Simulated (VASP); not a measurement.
A convergence study with VASP on SnTe (rock salt): a few settings are varied, all else stays as given below, so the limit is that of these other settings. The cell's lengths are 1 % over those of the tabulated start and one atom is moved, so it is off equilibrium.

```yaml
crystal:
  lattice:
    - [0.00000, 3.19160, 3.19160]
    - [3.19160, 0.00000, 3.19160]
    - [3.19160, 3.19160, 0.00000]
  atoms:
    - { symbol: Sn, position: [0.00000, 0.00000, 0.00000] }
    - { symbol: Te, position: [0.49051, 0.50949, 0.50949] }
```

Method: PBEsol GGA, VASP's PBE PAW potentials (set 64) (plane waves; VASP). The last row used: ADDGRID = .TRUE., 500 eV cut-off, 8×8×8 Γ-centred mesh, Gaussian smearing of 0.050 eV, potentials Sn_d Te.

Unless said otherwise, spin-orbit coupling is left out, though it shifts the bands of the heavy elements here. Gaps are read on the run's mesh, which can miss a band edge.

| setting | E (eV/atom) | pressure (GPa) | largest force (eV/Å) | gap on the mesh (eV) | plane waves |
|---|---|---|---|---|---|
| ADDGRID = unset, ENCUT = 200, PREC = Low | -4.1152 | -9.53 | 0.024 | 0.150 | 444 |
| ADDGRID = unset, ENCUT = 200, PREC = Normal | -4.1147 | -9.48 | 0.026 | 0.151 | 444 |
| ADDGRID = .TRUE., ENCUT = 200, PREC = Normal | -4.1145 | -9.49 | 0.026 | 0.151 | 444 |
| ADDGRID = .TRUE., ENCUT = 200, PREC = Accurate | … | … | 0.026 | 0.151 | 444 |
| ADDGRID = unset, ENCUT = 300, PREC = Low | -4.1608 | -2.08 | 0.025 | 0.152 | 778 |
| ADDGRID = unset, ENCUT = 300, PREC = Normal | -4.1600 | … | 0.026 | 0.152 | 778 |
| ADDGRID = .TRUE., ENCUT = 300, PREC = Normal | -4.1601 | -2.04 | 0.026 | 0.152 | 778 |
| ADDGRID = .TRUE., ENCUT = 300, PREC = Accurate | -4.1600 | -2.04 | 0.026 | 0.152 | 778 |
| ADDGRID = unset, ENCUT = 400, PREC = Low | -4.1616 | -1.91 | 0.025 | 0.152 | 1243 |
| ADDGRID = unset, ENCUT = 400, PREC = Normal | -4.1608 | -1.86 | 0.026 | 0.152 | 1243 |
| ADDGRID = .TRUE., ENCUT = 400, PREC = Normal | -4.1608 | -1.86 | 0.026 | 0.152 | 1243 |
| ADDGRID = .TRUE., ENCUT = 400, PREC = Accurate | -4.1608 | -1.86 | 0.026 | 0.152 | 1243 |
| ADDGRID = unset, ENCUT = 500, PREC = Low | -4.1614 | -1.83 | 0.026 | 0.152 | 1676 |
| ADDGRID = unset, ENCUT = 500, PREC = Normal | -4.1609 | -1.85 | 0.026 | 0.152 | 1676 |
| ADDGRID = .TRUE., ENCUT = 500, PREC = Normal | -4.1609 | -1.85 | 0.026 | 0.152 | 1676 |
| ADDGRID = .TRUE., ENCUT = 500, PREC = Accurate | -4.1609 | -1.85 | 0.026 | 0.152 | 1676 |

Problem. Complete the blanks.

Solution. 
- ADDGRID = unset, ENCUT = 300, PREC = Normal, pressure (GPa): -2.03
- ADDGRID = .TRUE., ENCUT = 200, PREC = Accurate, E (eV/atom): -4.1135
- ADDGRID = .TRUE., ENCUT = 200, PREC = Accurate, pressure (GPa): -9.47

Left out are rungs that failed or repeat a setting and relaxations that didn't move; long series are thinned to 24 rows.

The compound is SnTe in the rock salt structure, which distorts at low temperature. The cell was not relaxed at this level, it is distorted from the ideal structure.
